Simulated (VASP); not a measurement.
All values below come from PBEsol GGA, VASP's PBE PAW potentials (set 64) (plane waves; VASP).

Gaps are without spin-orbit coupling.

### Question
Order these relaxed crystals by band gap, smallest first: AlInN2, I-42d (122); GaN, F-43m (216); MgSe, F-43m (216); ZrSe2, P-3m1 (164).

### Answer
ZrSe2, P-3m1 (164) (0.12 eV), AlInN2, I-42d (122) (1.37 eV), GaN, F-43m (216) (1.73 eV), MgSe, F-43m (216) (2.52 eV)
